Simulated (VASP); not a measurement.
# Al3InN4: band structure with PBE

Crystal: Al3InN4.

```
Al In N
1.0
     6.46424    0.00000    0.00000
     0.00000    5.58743    0.00000
     0.00000    0.00000    5.22394
Al In N
6 2 8
Direct
  0.00000 0.17899 0.50001
  0.24938 0.66245 0.49983
  0.75062 0.66245 0.49983
  0.50000 0.82101 0.00001
  0.74938 0.33755 0.99983
  0.25062 0.33755 0.99983
  0.50000 0.16378 0.49729
  0.00000 0.83622 0.99729
  0.00000 0.20343 0.86550
  0.27210 0.65209 0.86404
  0.72790 0.65209 0.86404
  0.00000 0.84206 0.41941
  0.50000 0.79657 0.36550
  0.77210 0.34791 0.36404
  0.22790 0.34791 0.36404
  0.50000 0.15794 0.91941
```

The cell was built by a generator and needn't be a form met in nature.

```json
{"Program": "VASP 6.6.1", "Task": "band structure", "Functional": "PBE", "Potentials or basis": "VASP PAW PBE potentials, release 64 (Al, In_d, N)", "Cutoff": "520 eV", "k mesh": "4 × 6 × 6", "Occupations": "gaussian, width 0.03 eV", "Spin": "no spin polarisation", "Further INCAR settings": "ALGO = Normal; EDIFF = 1e-06; NBANDS = 56"}
```

```json
{
 "Pressure": "0.0 GPa",
 "Largest force": "0.009 eV/Å",
 "Band gap on the k mesh": "2.52 eV, direct",
 "Band gap along the path": "2.52 eV, direct"
}
```

Forces in eV/Å, atoms in the order of the input:
```
Al   0.000  0.009  0.001
Al  -0.001  0.003 -0.004
Al   0.001  0.003 -0.004
Al   0.000 -0.009  0.001
Al  -0.001 -0.003 -0.004
Al   0.001 -0.003 -0.004
In   0.000 -0.008  0.004
In   0.000  0.008  0.004
N    0.000  0.003  0.003
N   -0.004  0.002  0.001
N    0.004  0.002  0.001
N    0.000 -0.001 -0.002
N    0.000 -0.003  0.003
N   -0.004 -0.002  0.001
N    0.004 -0.002  0.001
N    0.000  0.001 -0.002
```

Levels at the corners of the path, in eV from the valence-band top:
```csv
point,band 39,band 40,band 41,band 42,band 43,band 44,band 45,band 46
Γ,-0.16,-0.11,-0.04,0.00,2.52,4.63,5.37,5.68
X,-0.38,-0.38,-0.24,-0.24,4.36,4.36,5.21,5.21
X,-0.38,-0.38,-0.24,-0.24,4.36,4.36,5.21,5.21
S,-0.68,-0.68,-0.46,-0.46,4.57,4.57,4.88,4.88
S,-0.68,-0.68,-0.46,-0.46,4.57,4.57,4.88,4.88
Y,-0.42,-0.39,-0.15,-0.14,4.16,4.34,5.44,5.49
Y,-0.42,-0.39,-0.15,-0.14,4.16,4.34,5.44,5.49
Γ,-0.16,-0.11,-0.04,0.00,2.52,4.63,5.37,5.68
Γ,-0.16,-0.11,-0.04,0.00,2.52,4.63,5.37,5.68
Z,-0.41,-0.41,-0.32,-0.32,4.31,4.31,5.23,5.23
Z,-0.41,-0.41,-0.32,-0.32,4.31,4.31,5.23,5.23
U,-0.77,-0.77,-0.20,-0.20,4.94,4.94,5.72,5.72
U,-0.77,-0.77,-0.20,-0.20,4.94,4.94,5.72,5.72
R,-0.88,-0.88,-0.49,-0.49,4.81,4.81,5.58,5.58
R,-0.88,-0.88,-0.49,-0.49,4.81,4.81,5.58,5.58
T,-0.68,-0.68,-0.47,-0.47,4.75,4.75,5.83,5.83
T,-0.68,-0.68,-0.47,-0.47,4.75,4.75,5.83,5.83
Z,-0.41,-0.41,-0.32,-0.32,4.31,4.31,5.23,5.23
Y,-0.42,-0.39,-0.15,-0.14,4.16,4.34,5.44,5.49
T,-0.68,-0.68,-0.47,-0.47,4.75,4.75,5.83,5.83
U,-0.77,-0.77,-0.20,-0.20,4.94,4.94,5.72,5.72
X,-0.38,-0.38,-0.24,-0.24,4.36,4.36,5.21,5.21
S,-0.68,-0.68,-0.46,-0.46,4.57,4.57,4.88,4.88
R,-0.88,-0.88,-0.49,-0.49,4.81,4.81,5.58,5.58
```

It took 7 min on 4 MPI ranks on AMD EPYC 9R14 (Zen 4) (shared host), peak memory 0.69 GiB a rank.

Caveat: spin-orbit coupling is left out, which moves the levels of the heavy elements. PBE gaps usually lie below the measured ones, often by a third to a half.
